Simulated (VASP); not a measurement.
# Nb in VASP: a series of runs

Nb is run at these levels: PBE; tasks: single point.

All numbers are computed with VASP 6.6.1; they aren't measurements. Logs are shortened: lines on timing, memory, paths and dates and some standing lists are left out, and cuts for length are marked.

**1. The cell of the first run**

The cell holds a slab with vacuum, 1 atom: a = 3.119 Å, b = 3.119 Å, c = 14.000 Å, α = 90.00°, β = 90.00°, γ = 120.00°.

**2. Single point, PBE, collinear spin**

INCAR reads:

```
PREC = Accurate ; ENCUT = 520
EDIFF = 1E-6 ; ISMEAR = -1
SIGMA = 0.1 ; LREAL = F
LASPH = T ; NELM = 150
ALGO = Normal ; ISIF = 2
LWAVE = F ; LCHARG = F
ISPIN = 2 ; MAGMOM = 0.3
LORBIT = 11 ; LMAXMIX = 4
GGA = PE ; NBANDS = 16
```

KPOINTS reads:

```
regular mesh
0
Gamma
  8 8 1
```

POSCAR reads:

```
Nb
1.0
    3.1192706800      0.0000000000      0.0000000000
   -1.5596353400      2.7013681000      0.0000000000
    0.0000000000      0.0000000000     14.0000000000
Nb
1
Direct
    0.0000000000      0.0000000000      0.5000000000
```

Potentials or basis: VASP PAW PBE potentials, release 64 (Nb_sv).

Started as:

```bash
$ cat potpaw_PBE.64/Nb_sv/POTCAR > POTCAR
$ mpirun -np 1 vasp_std > vasp.out
```

OUTCAR:

```text
PREC = Accurate
   ENCUT = 520
   EDIFF = 1E-6
   ISMEAR = -1
   LREAL = F
   LASPH = T
   NELM = 150
   ISIF = 2
   ISPIN = 2
   LORBIT = 11
   GGA = PE

 ion  position               nearest neighbor table
   1  0.000  0.000  0.500-

  LATTYP: Found a hexagonal cell.
 ALAT       =     3.1192706800
 C/A-ratio  =     4.4882286394

  Lattice vectors:

 A1 = (   3.1192706800,   0.0000000000,   0.0000000000)
 A2 = (  -1.5596353400,   2.7013681000,   0.0000000000)
 A3 = (   0.0000000000,   0.0000000000,  14.0000000000)

Analysis of symmetry for initial positions (statically):
=====================================================================
 Subroutine PRICEL returns:
 Original cell was already a primitive cell.

 Routine SETGRP: Setting up the symmetry group for a
 hexagonal supercell.

 Subroutine GETGRP returns: Found 24 space group operations
 (whereof 24 operations were pure point group operations)
 out of a pool of 24 trial point group operations.

The static configuration has the point symmetry D_6h.

Analysis of symmetry for dynamics (positions and initial velocities):
=====================================================================
 Subroutine PRICEL returns:
 Original cell was already a primitive cell.

 Routine SETGRP: Setting up the symmetry group for a
 hexagonal supercell.

 Subroutine GETGRP returns: Found 24 space group operations
 (whereof 24 operations were pure point group operations)
 out of a pool of 24 trial point group operations.

The dynamic configuration has the point symmetry D_6h.

Analysis of structural, dynamic, and magnetic symmetry:
=====================================================================
 Subroutine PRICEL returns:
 Original cell was already a primitive cell.

 Routine SETGRP: Setting up the symmetry group for a
 hexagonal supercell.

 Subroutine GETGRP returns: Found 24 space group operations
 (whereof 24 operations were pure point group operations)
 out of a pool of 24 trial point group operations.

The overall configuration has the point symmetry D_6h.

 Subroutine INISYM returns: Found 24 space group operations
 (whereof 24 operations are pure point group operations),
 and found     1 'primitive' translations

----------------------------------------------------------------------------------------

                                     Primitive cell

  volume of cell :     117.9682

  direct lattice vectors                    reciprocal lattice vectors
     3.119270680  0.000000000  0.000000000     0.320587760  0.185091399  0.000000000
    -1.559635340  2.701368100  0.000000000     0.000000000  0.370182797  0.000000000
     0.000000000  0.000000000 14.000000000     0.000000000  0.000000000  0.071428571

  length of vectors
     3.119270680  3.119271070 14.000000000     0.370182844  0.370182797  0.071428571

  position of ions in fractional coordinates (direct lattice)
     0.000000000  0.000000000  0.500000000

  ion indices of the primitive-cell ions
   primitive index   ion index
                 1           1

----------------------------------------------------------------------------------------

 KPOINTS: regular mesh

Automatic generation of k-mesh.
 Grid dimensions read from file:
 generate k-points for:    8    8    1

 Generating k-lattice:

  Cartesian coordinates                     Fractional coordinates (reciprocal lattice)
     0.040073470  0.023136425  0.000000000     0.125000000  0.000000000  0.000000000
     0.000000000  0.046272850  0.000000000     0.000000000  0.125000000  0.000000000
     0.000000000  0.000000000  0.071428571     0.000000000  0.000000000  1.000000000

  Length of vectors
     0.046272855  0.046272850  0.071428571

  Shift w.r.t. Gamma in fractional coordinates (k-lattice)
     0.000000000  0.000000000  0.000000000

 Subroutine IBZKPT returns following result:
 ===========================================

 Found     10 irreducible k-points:

 Following reciprocal coordinates:
            Coordinates               Weight
  0.000000  0.000000  0.000000      1.000000
  0.125000  0.000000  0.000000      6.000000
  0.250000  0.000000  0.000000      6.000000
  0.375000  0.000000  0.000000      6.000000
  0.500000  0.000000  0.000000      3.000000
  0.125000  0.125000  0.000000      6.000000
  0.250000  0.125000  0.000000     12.000000
  0.375000  0.125000  0.000000     12.000000
  0.250000  0.250000  0.000000      6.000000
  0.375000  0.250000  0.000000      6.000000
   k-points           NKPTS =     10   k-points in BZ     NKDIM =     10   number of bands    NBANDS=     16
   number of dos      NEDOS =    301   number of ions     NIONS =      1
   total plane-waves  NPLWV =  62208
   dimension x,y,z NGX =    24 NGY =   24 NGZ =  108
   dimension x,y,z NGXF=    48 NGYF=   48 NGZF=  216
   ions per type =               1
   NGX,Y,Z   is equivalent  to a cutoff of  12.79, 12.79, 12.82 a.u.
   NGXF,Y,Z  is equivalent  to a cutoff of  25.58, 25.58, 25.65 a.u.
 SYSTEM =  unknown system
   PREC   = accura    normal or accurate (medium, high low for compatibility)
   ISTART =      0    job   : 0-new  1-cont  2-samecut
   ICHARG =      2    charge: 1-file 2-atom 10-const
   ISPIN  =      2    spin polarized calculation?
   LNONCOLLINEAR =      F non collinear calculations
   LSORBIT =      F    spin-orbit coupling
   LASPH  =      T    aspherical Exc in radial PAW
   ENCUT  =  520.0 eV  38.22 Ry    6.18 a.u.   5.80  5.80 26.03*2*pi/ulx,y,z
   NELM   =    150;   NELMIN=  2; NELMDL= -5     # of ELM steps
   EDIFF  = 0.1E-05   stopping-criterion for ELM
   LREAL  =      F    real-space projection
   EDIFFG = 0.1E-04   stopping-criterion for IOM
   NSW    =      0    number of steps for IOM
   IBRION =     -1    ionic relax: 0-MD 1-quasi-New 2-CG
   NFREE  =      0    steps in history (QN), initial steepest desc. (CG)
   ISIF   =      2    stress and relaxation
   ISYM   =      2    0-nonsym 1-usesym 2-fastsym
   POTIM  = 0.5000    time-step for ionic-motion
   TEBEG  =    0.0;   TEEND  =   0.0 temperature during run
   PSTRESS=    0.0 pullay stress
   NELECT =      13.0000    total number of electrons
   NUPDOWN=      -1.0000    fix difference up-down
   EMIN   =  10.00;   EMAX   =-10.00  energy-range for DOS
   EFERMI =   0.00;   METHOD = LEGACY
   ISMEAR =    -1;   SIGMA  =   0.10  broadening in eV -4-tet -1-fermi 0-gaus
   EFERMI_NEDOS =   21; number of points for ismear=-14 and -15
   IALGO  =     38    algorithm
   IMIX   =      4    mixing-type and parameters
     AMIX     =   0.40;   BMIX     =  1.00
     AMIX_MAG =   1.60;   BMIX_MAG =  1.00
  volume/ion in A,a.u.               =     117.97       796.09
  Fermi-wavevector in a.u.,A,eV,Ry     =   0.784876  1.483200  8.381599  0.616030
  Thomas-Fermi vector in A             =   1.889098
   LORBIT       =     11    0 simple, 1 ext, 2 COOP (PROOUT), +10 PAW based schemes
   GGA     = PE    functional components
   LHFCALC =     F    Hartree Fock is set to
   AEXX    =    0.0000 exact exchange contribution
   IVDW    =     0    specifies the selected vdW correction
   LEPSILON=     F    determine dielectric tensor
   LRPA    =     F    only Hartree local field effects (RPA)
 spin polarized calculation
  energy-cutoff  :      520.00
  volume of cell :      117.97
 maximum number of plane-waves:      3204
 NGX is ok and might be reduce to    24
   NGX = 11   NGY = 11   NGZ = 53

 number of electron      13.0000001 magnetization       0.0005043

 Free energy of the ion-electron system (eV)
  ---------------------------------------------------
  ext. energy  EPLUGINS =         0.00000000
  ---------------------------------------------------
  free energy    TOTEN  =        -7.22799130 eV

  energy without entropy =       -7.15905717  energy(sigma->0) =       -7.19352423

 E-fermi :  -1.8895     XC(G=0):  -3.4650

 val. band max:       -1.9183626824   @ k =   0.1250   0.1250   0.0000
 cond. band min:      -1.6793830606   @ k =   0.1250   0.0000   0.0000
 fundamental gap:      0.2389796218
 Fermi energy:        -1.8894565332

 spin component 1

 k-point     1 :       0.0000    0.0000    0.0000
  band No.  band energies     occupation
      1     -57.1634      1.00000
      2     -33.4260      1.00000
      3     -32.7120      1.00000
      4     -32.7120      1.00000
      5      -5.7731      1.00000
      6      -2.4605      0.99670
[... 8 lines left out ...]
     15       6.7187      0.00000
     16       8.0012      0.00000

 k-point     2 :       0.1250    0.0000    0.0000
  band No.  band energies     occupation
      1     -57.1532      1.00000
      2     -33.4146      1.00000
      3     -32.7970      1.00000
      4     -32.7319      1.00000
      5      -5.3069      1.00000
      6      -2.2694      0.97811
[... 8 lines left out ...]
     15       7.1543      0.00000
     16       8.2388      0.00000
[... 120 lines left out ...]
      4     -32.9562      1.00000
      5      -2.6827      0.99964
      6      -2.5939      0.99913
[... 8 lines left out ...]
     15       7.6313      0.00000
     16       7.7846      0.00000

 k-point    10 :       0.3750    0.2500    0.0000
  band No.  band energies     occupation
      1     -57.0860      1.00000
      2     -33.3396      1.00000
      3     -33.1741      1.00000
      4     -33.0237      1.00000
      5      -2.7372      0.99979
      6      -2.4694      0.99698
[... 8 lines left out ...]
     15       8.0789      0.00000
     16       8.4207      0.00000
 Fermi energy:        -1.8894565332

 spin component 2

 k-point     1 :       0.0000    0.0000    0.0000
  band No.  band energies     occupation
      1     -57.1632      1.00000
      2     -33.4257      1.00000
      3     -32.7119      1.00000
      4     -32.7119      1.00000
      5      -5.7730      1.00000
      6      -2.4599      0.99668
[... 8 lines left out ...]
     15       6.7167      0.00000
     16       8.0013      0.00000

 k-point     2 :       0.1250    0.0000    0.0000
  band No.  band energies     occupation
      1     -57.1530      1.00000
      2     -33.4144      1.00000
      3     -32.7969      1.00000
      4     -32.7317      1.00000
      5      -5.3067      1.00000
      6      -2.2688      0.97798
[... 8 lines left out ...]
     15       7.1522      0.00000
     16       8.2389      0.00000
[... 121 lines left out ...]
      5      -2.6826      0.99964
      6      -2.5937      0.99913
[... 8 lines left out ...]
     15       7.6295      0.00000
     16       7.7850      0.00000

 k-point    10 :       0.3750    0.2500    0.0000
  band No.  band energies     occupation
      1     -57.0859      1.00000
      2     -33.3394      1.00000
      3     -33.1740      1.00000
      4     -33.0235      1.00000
      5      -2.7371      0.99979
      6      -2.4692      0.99697
[... 8 lines left out ...]
     15       8.0783      0.00000
     16       8.4192      0.00000

------------------------ aborting loop because EDIFF is reached ----------------------------------------

  FORCE on cell =-STRESS in cart. coord.  units (eV):
  Direction    XX          YY          ZZ          XY          YZ          ZX
  --------------------------------------------------------------------------------------
  -------------------------------------------------------------------------------------
  Total       -5.5588568     -5.5588586     -0.0126797     -0.0000000      0.0000000      0.0000000
  in kB      -75.4972620    -75.4972872     -0.1722084     -0.0000000      0.0000000      0.0000000
  external PRESSURE =     -50.3889192 kB  Pullay stress =       0.0000000 kB

 VOLUME and BASIS-vectors are now :
 -----------------------------------------------------------------------------
  energy-cutoff  :      520.00
  volume of cell :      117.97
      direct lattice vectors                 reciprocal lattice vectors
     3.119270680  0.000000000  0.000000000     0.320587760  0.185091399  0.000000000
    -1.559635340  2.701368100  0.000000000     0.000000000  0.370182797  0.000000000
     0.000000000  0.000000000 14.000000000     0.000000000  0.000000000  0.071428571

 POSITION                                       TOTAL-FORCE (eV/Angst)
 -----------------------------------------------------------------------------------
      0.00000      0.00000      7.00000         0.000000      0.000000      0.000000
 -----------------------------------------------------------------------------------
    total drift:                                0.000000      0.000000      0.000000

  FREE ENERGIE OF THE ION-ELECTRON SYSTEM (eV)
  ---------------------------------------------------
  free  energy   TOTEN  =        -7.2279913031 eV

  energy  without entropy=       -7.1590571654  energy(sigma->0) =       -7.19352423

 total charge

# of ion       s       p       d       tot
------------------------------------------
    1        2.196   5.929   2.319  10.443

 magnetization (x)

# of ion       s       p       d       tot
------------------------------------------
    1        0.000   0.000   0.000   0.000
```

It took 65 s on 1 thread of Intel Xeon Platinum 8175M at 2.50GHz (Skylake/Cascade Lake), shared host; peak memory 0.28 GiB.

What came out:

- Free energy: -7.2280 eV
- Net moment: 0.00 μB per cell
- Valence electrons inside the program's atomic spheres: Nb 10.44

**3. Single point, PBE, collinear spin**

This run uses another cell than the first one.

INCAR reads:

```
PREC = Accurate
ENCUT = 520
EDIFF = 1E-6
ISMEAR = -1
SIGMA = 0.1
LREAL = False
LASPH = True
NELM = 150
ALGO = Normal
ISIF = 2
LWAVE = False
LCHARG = False
ISPIN = 2
MAGMOM = 0.3
LORBIT = 11
LMAXMIX = 4
GGA = PE
NBANDS = 16
```

KPOINTS reads:

```
Automatic mesh
0
Gamma
  8 8 1
```

POSCAR reads:

```
Nb
1.0
    3.3369555500      0.0000000000      0.0000000000
   -1.6684777700      2.8898887500      0.0000000000
    0.0000000000      0.0000000000     14.0000000000
Nb
1
Direct
    0.0000000000      0.0000000000      0.5000000000
```

Potentials or basis: VASP PAW PBE potentials, release 64 (Nb_sv).

Started as:

```bash
$ cat potpaw_PBE.64/Nb_sv/POTCAR > POTCAR
$ mpirun -np 1 vasp_std > vasp.out
```

OUTCAR:

```text
PREC = Accurate
   ENCUT = 520
   EDIFF = 1E-6
   ISMEAR = -1
   LREAL = False
   LASPH = True
   NELM = 150
   ISIF = 2
   ISPIN = 2
   LORBIT = 11
   GGA = PE

 ion  position               nearest neighbor table
   1  0.000  0.000  0.500-

  LATTYP: Found a hexagonal cell.
 ALAT       =     3.3369555500
 C/A-ratio  =     4.1954409611

  Lattice vectors:

 A1 = (   3.3369555500,   0.0000000000,   0.0000000000)
 A2 = (  -1.6684777700,   2.8898887500,   0.0000000000)
 A3 = (   0.0000000000,   0.0000000000,  14.0000000000)
[... 569 lines left out ...]
  -------------------------------------------------------------------------------------
  Total       -6.7010823     -6.7010844     -0.0102728     -0.0000000      0.0000000     -0.0000000
  in kB      -79.5235848    -79.5236108     -0.1219106     -0.0000001      0.0000000     -0.0000000
  external PRESSURE =     -53.0563688 kB  Pullay stress =       0.0000000 kB

 VOLUME and BASIS-vectors are now :
 -----------------------------------------------------------------------------
  energy-cutoff  :      520.00
  volume of cell :      135.01
      direct lattice vectors                 reciprocal lattice vectors
     3.336955550  0.000000000  0.000000000     0.299674354  0.173017040  0.000000000
    -1.668477770  2.889888750  0.000000000     0.000000000  0.346034082  0.000000000
     0.000000000  0.000000000 14.000000000     0.000000000  0.000000000  0.071428571

 POSITION                                       TOTAL-FORCE (eV/Angst)
 -----------------------------------------------------------------------------------
      0.00000      0.00000      7.00000         0.000000      0.000000      0.000000
 -----------------------------------------------------------------------------------
    total drift:                               -0.000000     -0.000000      0.000000

  FREE ENERGIE OF THE ION-ELECTRON SYSTEM (eV)
  ---------------------------------------------------
  free  energy   TOTEN  =        -6.3897227886 eV

  energy  without entropy=       -6.2913580337  energy(sigma->0) =       -6.34054041

 total charge

# of ion       s       p       d       tot
------------------------------------------
    1        2.178   5.913   2.290  10.381

 magnetization (x)

# of ion       s       p       d       tot
------------------------------------------
    1        0.002   0.001   0.062   0.064
```

OSZICAR:

```text
N       E                     dE             d eps       ncg     rms          rms(c)
DAV:   1     0.633620406591E+02    0.63362E+02   -0.63570E+03   824   0.587E+02
DAV:   2     0.934084549787E+00   -0.62428E+02   -0.58526E+02   912   0.195E+02
[... 20 lines left out ...]
DAV:  23    -0.638970026279E+01   -0.18673E-04   -0.52019E-05   808   0.319E-02    0.319E-03
DAV:  24    -0.638970435391E+01   -0.40911E-05   -0.46278E-04   720   0.933E-02    0.246E-03
DAV:  25    -0.638971764487E+01   -0.13291E-04   -0.44833E-05   744   0.380E-02    0.202E-03
DAV:  26    -0.638972001890E+01   -0.23740E-05   -0.56591E-06   728   0.127E-02    0.135E-03
DAV:  27    -0.638972292065E+01   -0.29017E-05   -0.35023E-05   664   0.239E-02    0.161E-03
DAV:  28    -0.638972278862E+01    0.13203E-06   -0.77440E-06   728   0.131E-02
   1 F= -.63897228E+01 E0= -.63405404E+01  d E =-.983648E-01  mag=     0.1034
```

Run time: 2.2 min. Hardware: 1 thread of Intel Xeon Platinum 8175M at 2.50GHz (Skylake/Cascade Lake), shared host; peak memory 0.34 GiB.

What came out:

```
Free energy                                           : -6.3897 eV
Net moment                                            : 0.10 μB per cell
Site moments                                          : Nb +0.06 μB
Valence electrons inside the program's atomic spheres : Nb 10.38
```

Levels at points of the mesh, in eV from the Fermi level:
Spin up:
| k point | band 3 | band 4 | band 5 | band 6 | band 7 | band 8 | band 9 | band 10 |
| --- | --- | --- | --- | --- | --- | --- | --- | --- |
| (0.00, 0.00, 0.00) | -31.23 | -31.23 | -3.55 | -0.49 | 0.40 | 0.40 | 0.84 | 1.64 |
| (0.50, 0.00, 0.00) | -31.51 | -31.30 | -1.80 | -0.89 | 0.62 | 1.16 | 1.78 | 2.94 |
Spin down:
| k point | band 3 | band 4 | band 5 | band 6 | band 7 | band 8 | band 9 | band 10 |
| --- | --- | --- | --- | --- | --- | --- | --- | --- |
| (0.00, 0.00, 0.00) | -31.19 | -31.19 | -3.52 | -0.35 | 0.43 | 0.43 | 0.90 | 1.69 |
| (0.50, 0.00, 0.00) | -31.47 | -31.26 | -1.76 | -0.85 | 0.79 | 1.21 | 1.80 | 2.98 |

Caveat: a moment this small can come from the mesh or the smearing.
